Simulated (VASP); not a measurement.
These are PBE GGA, VASP's PBE PAW potentials (set 64) (plane waves; VASP 6.6.1) values and carry that method's errors.

The input files of a VASP run:

### POSCAR
```
ZrB2
1
    1.5846316266    -2.7858329026     0.0000000000
    1.5846316266     2.7858329026     0.0000000000
    0.0000000000     0.0000000000     3.5469256300
Zr B
1 2
Direct
  0.0000000000   1.0000000000   0.0000000000
  0.3333330000   0.6666670000   0.5000000000
  0.6666670000   0.3333330000   0.5000000000
```

### INCAR
```
SIGMA = 0.1
ISMEAR = 1   ! Methfessel-Paxton
ENCUT = 600
EDIFF = 1E-7   ! SCF stop (eV)
SYSTEM = ZrB2
ISIF = 2   ! forces and stress, cell fixed
ALGO = Normal   ! blocked Davidson
GGA = PE   ! PBE
PREC = Accurate
LREAL = F   ! projection in real space or not
NELM = 100   ! most electronic steps
LASPH = T   ! aspherical one-centre terms
LMAXMIX = 4   ! l cut-off of mixed one-centre charges
LWAVE = F
LCHARG = F
```

File KPOINTS:
```
Automatic mesh
0
Gamma
10 10 8
0 0 0
```

POTCAR, in this order: Zr_sv B (PBE.64 set). Program: vasp_std.

**Question.** What does the run give for the energy per atom (σ→0), pressure, band gap (on the k-mesh)?

**Answer.** 
```json
{
  "energy per atom (σ→0)": "-8.322 eV/atom",
  "band gap (on the k-mesh)": "none (metal, semimetal or under 0.01 eV)",
  "pressure": "-3.39 GPa"
}
```

**OSZICAR**
```
...
DAV:   7    -0.249676360445E+02    0.30137E-01   -0.86195E-01  6177   0.609E+00    0.299E+00
DAV:   8    -0.249684188356E+02   -0.78279E-03   -0.89370E-02  4822   0.279E+00    0.770E-01
DAV:   9    -0.249658926831E+02    0.25262E-02   -0.15383E-02  5146   0.103E+00    0.136E-01
DAV:  10    -0.249658739379E+02    0.18745E-04   -0.78921E-04  5286   0.261E-01    0.410E-02
DAV:  11    -0.249658881144E+02   -0.14177E-04   -0.29473E-05  5331   0.666E-02    0.123E-02
DAV:  12    -0.249658879815E+02    0.13292E-06   -0.16794E-06  5269   0.134E-02    0.371E-03
DAV:  13    -0.249658879892E+02   -0.77384E-08   -0.27276E-07  4721   0.440E-03
   1 F= -.24965888E+02 E0= -.24965878E+02  d E =-.298642E-04
```

The compound is ZrB2 in the AlB2 type structure. This cell was strained or had an atom moved on purpose.
